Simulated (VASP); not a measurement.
Input for VASP

### INCAR
```
SYSTEM = Ho
PREC = Accurate
ENCUT = 400
EDIFF = 1E-6
NELM = 100
ALGO = Normal
LREAL = .FALSE.
LASPH = .TRUE.
ISMEAR = 1
SIGMA = 0.1
GGA = PE
LMAXMIX = 6
LWAVE = .FALSE.
LCHARG = .FALSE.
ISIF = 2
IBRION = 2
NSW = 40
EDIFFG = -0.01
```

**KPOINTS**
```
Automatic mesh
0
Gamma
9 9 5
0 0 0
```

POSCAR:
```
Ho
1
    1.8258000000    -3.1623780000     0.0000000000
    1.8258000000     3.1623780000     0.0000000000
    0.0000000000     0.0000000000     5.7324000000
Ho
2
Selective dynamics
Direct
  0.3582898636   0.7074347502   0.2500000000 F F F
  0.6666670000   0.3333330000   0.7500000000 F F F
```

POTCAR, in this order: Ho_3 (PBE.64 set). Program: vasp_std.

Output of the run:

standard output:
```
 POSCAR found type information on POSCAR Ho
 POSCAR found :  1 types and       2 ions
 Reading from existing POTCAR
 Reading from existing POTCAR
 LDA part: xc-table for (Slater+PW92), standard interpolation
 POSCAR, INCAR and KPOINTS ok, starting setup
 WAVECAR not read
 entering main loop
       N       E                     dE             d eps       ncg     rms          rms(c)
DAV:   1     0.568003768304E+02    0.56800E+02   -0.76285E+03  3828   0.107E+03
DAV:   2    -0.546088083571E+01   -0.62261E+02   -0.61008E+02  4775   0.446E+02
DAV:   3    -0.882053035459E+01   -0.33596E+01   -0.31517E+01  5439   0.702E+01
DAV:   4    -0.898369921257E+01   -0.16317E+00   -0.15116E+00  5587   0.108E+01
DAV:   5    -0.898851532756E+01   -0.48161E-02   -0.47735E-02  5349   0.182E+00    0.231E+01
DAV:   6    -0.898330907986E+01    0.52062E-02   -0.30205E-02  5352   0.217E+00    0.138E+01
DAV:   7    -0.898937725981E+01   -0.60682E-02   -0.53940E-02  5202   0.300E+00    0.290E-01
DAV:   8    -0.898905236633E+01    0.32489E-03   -0.32929E-03  4806   0.599E-01    0.578E-02
DAV:   9    -0.898907468675E+01   -0.22320E-04   -0.23096E-04  5396   0.174E-01    0.341E-02
DAV:  10    -0.898906770121E+01    0.69855E-05   -0.33921E-05  5370   0.610E-02    0.462E-02
DAV:  11    -0.898906843414E+01   -0.73293E-06   -0.28932E-06  3910   0.178E-02
   1 F= -.89890684E+01 E0= -.89887958E+01  d E =-.898907E+01
 curvature:   0.00 expect dE= 0.000E+00 dE for cont linesearch  0.000E+00
 trial: gam= 0.00000 g(F)=  0.000E+00 g(S)=  0.000E+00 ort = 0.000E+00 (trialstep = 0.100E+01)
 search vector abs. value=  0.100E-09
 reached required accuracy - stopping structural energy minimisation
```

### OUTCAR
```
------------------------ aborting loop because EDIFF is reached ----------------------------------------
  FORCE on cell =-STRESS in cart. coord.  units (eV):
  Direction    XX          YY          ZZ          XY          YZ          ZX
  --------------------------------------------------------------------------------------
  Total       -0.7146976     -0.8431051     -0.9877462      0.1438965      0.0000000      0.0000000
  in kB      -17.2981421    -20.4060444    -23.9068572      3.4827902      0.0000000      0.0000000
  external PRESSURE =     -20.5370146 kB  Pullay stress =       0.0000000 kB
  volume of cell :       66.20
      direct lattice vectors                 reciprocal lattice vectors
     1.825800000 -3.162378000  0.000000000     0.273852558 -0.158108866  0.000000000
     1.825800000  3.162378000  0.000000000     0.273852558  0.158108866  0.000000000
     0.000000000  0.000000000  5.732400000     0.000000000  0.000000000  0.174447003
 POSITION                                       TOTAL-FORCE (eV/Angst)
 -----------------------------------------------------------------------------------
      1.94580      1.10413      1.43310        -0.168851     -0.076778     -0.000000
      1.82580     -1.05413      4.29930         0.168851      0.076778      0.000000
 -----------------------------------------------------------------------------------
    total drift:                                0.000002     -0.000004      0.000000
  FREE ENERGIE OF THE ION-ELECTRON SYSTEM (eV)
  ---------------------------------------------------
  free  energy   TOTEN  =        -8.9890684341 eV

  energy  without entropy=       -8.9882506514  energy(sigma->0) =       -8.98879584

 reached required accuracy - stopping structural energy minimisation
```
(Selected blocks of OUTCAR.)

### Question
Read input and log: which fault does this run have?
(A) selective dynamics freezes every atom
(B) a line-mode KPOINTS file was used for a self-consistent run
(C) SIGMA is far too large
(D) the lattice vectors carry noise near SYMPREC

### Answer
A, selective dynamics freezes every atom. The run ends without an error. Against the sound run, the energy per atom (σ→0) rises by 0.006 eV/atom; the pressure rises by 0.06 GPa; the largest force increases by 0.180 eV/Å.

To mend it, correct POSCAR.
**POSCAR**
```
Ho
1
    1.8258000000    -3.1623780000     0.0000000000
    1.8258000000     3.1623780000     0.0000000000
    0.0000000000     0.0000000000     5.7324000000
Ho
2
Direct
  0.3582898636   0.7074347502   0.2500000000
  0.6666670000   0.3333330000   0.7500000000
```
The mended run (PBE GGA, plane waves, VASP's PBE PAW potentials (set 64)) converges, and its OSZICAR ends with
```
   5 F= -.90011336E+01 E0= -.90012869E+01  d E =-.120652E-01
```

The compound is Ho in the hcp structure. The cell was not relaxed at this level, atoms are displaced from their ideal sites. The 4f electrons are frozen in the core of the lanthanide potential, so 4f levels, which can set the real gap, and their magnetism are missing.
